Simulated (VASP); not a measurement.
# PbSe2 in VASP: single point with LDA

Aim: the single point of PbSe2 with LDA.

Everything below comes from runs of VASP 6.6.1. Logs are shortened: lines on timing, memory, paths and dates and some standing lists are left out, and cuts for length are marked.

## 1. The cell of the first run

The cell holds a sheet with vacuum, 9 atoms: a = 6.533 Å, b = 6.533 Å, c = 30.460 Å, α = 90.00°, β = 90.00°, γ = 60.00°.

## 2. Single point, LDA

File INCAR:

```
SYSTEM = PbSe2
  PREC = Accurate
  ENCUT = 520
  EDIFF = 1E-7
  ISMEAR = 1
  SIGMA = 0.2
  LREAL = .False.
  LASPH = .True.
  NELM = 60
  ALGO = Normal
  ISIF = 2
  LWAVE = .False.
  LCHARG = .False.
  LDIPOL = .True.
  IDIPOL = 3
  DIPOL = 0.5 0.5 0.672
  NBANDS = 49
```

File KPOINTS:

```
regular mesh
0
Gamma
  6 6 1
  0 0 0
```

File POSCAR:

```
PbSe2
1.0
    0.0000000000     -6.5330010459      0.0000000000
   -5.6577448687     -3.2665005229      0.0000000000
    0.0000000000      0.0000000000    -30.4600000000
Pb Se
3 6
Direct
    0.3333333333      0.6666666667      0.6717005560
    1.0000000000      0.3333333333      0.6556955370
    0.6666666667      1.0000000000      0.6877050992
    0.6136426975      0.2803090172      0.6124428497
    0.4393826539     -0.0530211575      0.6124426713
    0.9469784955      0.7727159873      0.6124430280
    0.7196906358      0.3863576495      0.7309583322
    0.2272840127      0.0530211575      0.7309581538
    1.0530215045      0.5606173460      0.7309585106
```

Potentials or basis: VASP PAW LDA potentials, release 64 (Pb_d, Se).

The run is started by

```sh
$ cat potpaw_LDA.64/Pb_d/POTCAR potpaw_LDA.64/Se/POTCAR > POTCAR
$ mpirun -np 1 vasp_std > vasp.out
```

OUTCAR:

```text
SYSTEM = PbSe2
   PREC = Accurate
   ENCUT = 520
   EDIFF = 1E-7
   ISMEAR = 1
   LREAL = .False.
   LASPH = .True.
   NELM = 60
   ISIF = 2

 ion  position               nearest neighbor table
   1  0.333  0.667  0.672-   8 2.89   6 2.89   7 2.89   4 2.89   9 2.89   5 2.89   3 3.80   3 3.80
                             3 3.80   2 3.80   2 3.80   2 3.80
   2  0.000  0.333  0.656-   9 2.85   7 2.85   8 2.85   5 3.02   4 3.02   6 3.02   1 3.80   1 3.80
                             1 3.80   3 3.90   3 3.90   3 3.90
   3  0.667  0.000  0.688-   5 2.85   4 2.85   6 2.85   9 3.02   7 3.02   8 3.02   1 3.80   1 3.80
                             1 3.80   2 3.90   2 3.90   2 3.90
   4  0.614  0.280  0.612-   3 2.85   1 2.89   2 3.02
   5  0.439  0.947  0.612-   3 2.85   1 2.89   2 3.02
   6  0.947  0.773  0.612-   3 2.85   1 2.89   2 3.02
   7  0.720  0.386  0.731-   2 2.85   1 2.89   3 3.02
   8  0.227  0.053  0.731-   2 2.85   1 2.89   3 3.02
   9  0.053  0.561  0.731-   2 2.85   1 2.89   3 3.02

  LATTYP: Found a hexagonal cell.
 ALAT       =     6.5330010459
 C/A-ratio  =     4.6624820333

  Lattice vectors:

 A1 = (   5.6577448687,   3.2665005229,   0.0000000000)
 A2 = (   0.0000000000,  -6.5330010459,   0.0000000000)
 A3 = (   0.0000000000,   0.0000000000, -30.4600000000)

Analysis of symmetry for initial positions (statically):
=====================================================================
 Subroutine PRICEL returns:
 Original cell was already a primitive cell.

 Routine SETGRP: Setting up the symmetry group for a
 hexagonal supercell.

 Subroutine GETGRP returns: Found  6 space group operations
 (whereof  1 operations were pure point group operations)
 out of a pool of 24 trial point group operations.

The static configuration has the point symmetry C_1 .
 The point group associated with its full space group is D_3 .

Analysis of symmetry for dynamics (positions and initial velocities):
=====================================================================
 Subroutine PRICEL returns:
 Original cell was already a primitive cell.

 Routine SETGRP: Setting up the symmetry group for a
 hexagonal supercell.

 Subroutine GETGRP returns: Found  6 space group operations
 (whereof  1 operations were pure point group operations)
 out of a pool of 24 trial point group operations.

The dynamic configuration has the point symmetry C_1 .
 The point group associated with its full space group is D_3 .

 Subroutine INISYM returns: Found  6 space group operations
 (whereof  1 operations are pure point group operations),
 and found     1 'primitive' translations

----------------------------------------------------------------------------------------

                                     Primitive cell

  volume of cell :    1125.8641

  direct lattice vectors                    reciprocal lattice vectors
     0.000000000 -6.533001046  0.000000000     0.088374434 -0.153069010  0.000000000
    -5.657744869 -3.266500523  0.000000000    -0.176748868  0.000000000  0.000000000
     0.000000000  0.000000000-30.460000000     0.000000000  0.000000000 -0.032829941

  length of vectors
     6.533001046  6.533001046 30.460000000     0.176748868  0.176748868  0.032829941

  position of ions in fractional coordinates (direct lattice)
     0.333333333  0.666666667  0.671700556
     0.000000000  0.333333333  0.655695537
     0.666666667  0.000000000  0.687705099
     0.613642697  0.280309017  0.612442850
     0.439382654  0.946978843  0.612442671
     0.946978495  0.772715987  0.612443028
     0.719690636  0.386357649  0.730958332
     0.227284013  0.053021157  0.730958154
     0.053021505  0.560617346  0.730958511

  ion indices of the primitive-cell ions
   primitive index   ion index
                 1           1
                 2           2
                 3           3
                 4           4
                 5           5
                 6           6
                 7           7
                 8           8
                 9           9

----------------------------------------------------------------------------------------

 KPOINTS: regular mesh

Automatic generation of k-mesh.
 Grid dimensions read from file:
 generate k-points for:    6    6    1

 Generating k-lattice:

  Cartesian coordinates                     Fractional coordinates (reciprocal lattice)
     0.014729072 -0.025511502  0.000000000     0.166666667  0.000000000  0.000000000
    -0.029458145  0.000000000  0.000000000     0.000000000  0.166666667  0.000000000
     0.000000000  0.000000000 -0.032829941     0.000000000  0.000000000  1.000000000

  Length of vectors
     0.029458145  0.029458145  0.032829941

  Shift w.r.t. Gamma in fractional coordinates (k-lattice)
     0.000000000  0.000000000  0.000000000

 Subroutine IBZKPT returns following result:
 ===========================================

 Found      7 irreducible k-points:

 Following reciprocal coordinates:
            Coordinates               Weight
  0.000000  0.000000  0.000000      1.000000
  0.166667  0.000000  0.000000      6.000000
  0.333333  0.000000  0.000000      6.000000
  0.500000 -0.000000  0.000000      3.000000
  0.333333  0.166667  0.000000      6.000000
  0.500000  0.166667  0.000000     12.000000
 -0.333333  0.333333  0.000000      2.000000
   k-points           NKPTS =      7   k-points in BZ     NKDIM =      7   number of bands    NBANDS=     49
   number of dos      NEDOS =    301   number of ions     NIONS =      9
   total plane-waves  NPLWV = 600000
   dimension x,y,z NGX =    50 NGY =   50 NGZ =  240
   dimension x,y,z NGXF=   100 NGYF=  100 NGZF=  480
   ions per type =               3   6
   NGX,Y,Z   is equivalent  to a cutoff of  12.72, 12.72, 13.10 a.u.
   NGXF,Y,Z  is equivalent  to a cutoff of  25.45, 25.45, 26.20 a.u.
 SYSTEM =  PbSe2
   PREC   = accura    normal or accurate (medium, high low for compatibility)
   ISTART =      0    job   : 0-new  1-cont  2-samecut
   ICHARG =      2    charge: 1-file 2-atom 10-const
   ISPIN  =      1    spin polarized calculation?
   LNONCOLLINEAR =      F non collinear calculations
   LSORBIT =      F    spin-orbit coupling
   LASPH  =      T    aspherical Exc in radial PAW
   ENCUT  =  520.0 eV  38.22 Ry    6.18 a.u.  12.15 12.15 56.64*2*pi/ulx,y,z
   NELM   =     60;   NELMIN=  2; NELMDL= -5     # of ELM steps
   EDIFF  = 0.1E-06   stopping-criterion for ELM
   LREAL  =      F    real-space projection
   EDIFFG = 0.1E-05   stopping-criterion for IOM
   NSW    =      0    number of steps for IOM
   IBRION =     -1    ionic relax: 0-MD 1-quasi-New 2-CG
   NFREE  =      0    steps in history (QN), initial steepest desc. (CG)
   ISIF   =      2    stress and relaxation
   ISYM   =      2    0-nonsym 1-usesym 2-fastsym
   POTIM  = 0.5000    time-step for ionic-motion
   TEBEG  =    0.0;   TEEND  =   0.0 temperature during run
   PSTRESS=    0.0 pullay stress
   NELECT =      78.0000    total number of electrons
   NUPDOWN=      -1.0000    fix difference up-down
   EMIN   =  10.00;   EMAX   =-10.00  energy-range for DOS
   EFERMI =   0.00;   METHOD = LEGACY
   ISMEAR =     1;   SIGMA  =   0.20  broadening in eV -4-tet -1-fermi 0-gaus
   EFERMI_NEDOS =   21; number of points for ismear=-14 and -15
   IALGO  =     38    algorithm
   IMIX   =      4    mixing-type and parameters
     AMIX     =   0.40;   BMIX     =  1.00
     AMIX_MAG =   1.60;   BMIX_MAG =  1.00
  volume/ion in A,a.u.               =     125.10       844.19
  Fermi-wavevector in a.u.,A,eV,Ry     =   0.672374  1.270603  6.151018  0.452087
  Thomas-Fermi vector in A             =   1.748475
   LORBIT       =      0    0 simple, 1 ext, 2 COOP (PROOUT), +10 PAW based schemes
   GGA     = CA    functional components
   LHFCALC =     F    Hartree Fock is set to
   AEXX    =    0.0000 exact exchange contribution
   IVDW    =     0    specifies the selected vdW correction
   LEPSILON=     F    determine dielectric tensor
   LRPA    =     F    only Hartree local field effects (RPA)
 non-spin polarized calculation
 Methfessel and Paxton  Order N= 1 SIGMA  =   0.20
  energy-cutoff  :      520.00
  volume of cell :     1125.86
 maximum number of plane-waves:     30402
 NGX is ok and might be reduce to    50
   NGX = 25   NGY = 25   NGZ =113

 dipolmoment           0.000000      0.000000     -0.000046 electrons x Angstroem

 number of electron      78.0000001 magnetization

 dipolmoment           0.000000      0.000000      0.000252 electrons x Angstroem

 Free energy of the ion-electron system (eV)
  ---------------------------------------------------
  ext. energy  EPLUGINS =         0.00000000
  ---------------------------------------------------
  free energy    TOTEN  =       -36.15813436 eV

  energy without entropy =      -36.15442866  energy(sigma->0) =      -36.15689912

 E-fermi :  -3.4924     XC(G=0):  -2.4590

 val. band max:       -3.5094337611   @ k =   0.1667   0.0000   0.0000
 cond. band min:      -3.4910248470   @ k =   0.3333   0.0000   0.0000
 fundamental gap:      0.0184089141
 Fermi energy:        -3.4923848840

 k-point     1 :       0.0000    0.0000    0.0000
  band No.  band energies     occupation
      1     -20.2526      2.00000
      2     -20.2525      2.00000
      3     -20.2023      2.00000
      4     -20.2023      2.00000
      5     -20.1744      2.00000
      6     -20.1744      2.00000
[... 41 lines left out ...]
     48       0.9879      0.00000
     49       1.0900      0.00000

 k-point     2 :       0.1667    0.0000    0.0000
  band No.  band energies     occupation
      1     -20.2622      2.00000
      2     -20.2605      2.00000
      3     -20.1962      2.00000
      4     -20.1950      2.00000
      5     -20.1752      2.00000
      6     -20.1701      2.00000
[... 252 lines left out ...]
 k-point     7 :      -0.3333    0.3333    0.0000
  band No.  band energies     occupation
      1     -20.2719      2.00000
      2     -20.2718      2.00000
      3     -20.2129      2.00000
      4     -20.2129      2.00000
      5     -20.2025      2.00000
      6     -20.1838      2.00000
[... 41 lines left out ...]
     48       0.4221     -0.00000
     49       1.2627      0.00000

------------------------ aborting loop because EDIFF is reached ----------------------------------------

 vacuum level on the upper side and lower side of the slab       (xc-potential included)        -0.008        -0.007

  FORCE on cell =-STRESS in cart. coord.  units (eV):
  Direction    XX          YY          ZZ          XY          YZ          ZX
  --------------------------------------------------------------------------------------
  -------------------------------------------------------------------------------------
  Total        0.0005113      0.0005113      1.1802706     -0.0000000      0.0000000     -0.0000000
  in kB        0.0007276      0.0007276      1.6796012     -0.0000000      0.0000000     -0.0000000
  external PRESSURE =       0.5603521 kB  Pullay stress =       0.0000000 kB

 VOLUME and BASIS-vectors are now :
 -----------------------------------------------------------------------------
  energy-cutoff  :      520.00
  volume of cell :     1125.86
      direct lattice vectors                 reciprocal lattice vectors
     0.000000000 -6.533001046  0.000000000     0.088374434 -0.153069010  0.000000000
    -5.657744869 -3.266500523  0.000000000    -0.176748868  0.000000000  0.000000000
     0.000000000  0.000000000-30.460000000     0.000000000  0.000000000 -0.032829941

 POSITION                                       TOTAL-FORCE (eV/Angst)
 -----------------------------------------------------------------------------------
     -3.77183     -4.35533    -20.46000         0.000000      0.000000      0.000000
     -1.88591     -1.08883    -19.97249         0.000000      0.000000      0.767891
      0.00000     -4.35533    -20.94750         0.000000      0.000000     -0.767891
     -1.58592     -4.92456    -18.65501        -0.078725      0.108326      0.044288
     -5.35776     -5.96379    -18.65500         0.133175      0.014015      0.044288
     -4.37183     -8.71069    -18.65501        -0.054450     -0.122340      0.044288
     -2.18591     -5.96378    -22.26499        -0.133175      0.014015     -0.044288
     -0.29998     -1.65804    -22.26499         0.078725      0.108326     -0.044288
     -3.17183     -2.17765    -22.26500         0.054450     -0.122340     -0.044288
 -----------------------------------------------------------------------------------
    total drift:                                0.001807     -0.001047      0.026379

  FREE ENERGIE OF THE ION-ELECTRON SYSTEM (eV)
  ---------------------------------------------------
  free  energy   TOTEN  =       -36.1581343589 eV

  energy  without entropy=      -36.1544286557  energy(sigma->0) =      -36.15689912

 vacuum level on the upper side and lower side of the slab         2.147         2.148
```

Run time: 12 min. Hardware: 1 thread of AMD EPYC 9R45 (Zen 5), shared host; peak memory 0.86 GiB.

What came out:

| Quantity | Value |
| --- | --- |
| Free energy | -36.1581 eV |
| Largest force | 0.768 eV/Å |
| Band gap on the k mesh | zero (bands 39 and 40 overlap by 0.42 eV) |

Forces on the atoms (eV/Å):
```
Pb   0.000  0.000  0.000
Pb   0.000  0.000  0.768
Pb   0.000  0.000 -0.768
Se  -0.079  0.108  0.044
Se   0.133  0.014  0.044
Se  -0.054 -0.122  0.044
Se  -0.133  0.014 -0.044
Se   0.079  0.108 -0.044
Se   0.054 -0.122 -0.044
```

Levels at points of the mesh, in eV from the Fermi level:
```csv
k point,band 36,band 37,band 38,band 39,band 40,band 41
"(0.00, 0.00, 0.00)",-0.84,-0.05,0.15,0.15,0.35,0.73
"(0.50, 0.00, 0.00)",-1.25,-0.78,-0.39,-0.18,-0.09,-0.03
```

Caveat: spin-orbit coupling is left out, which moves the levels of the heavy elements.
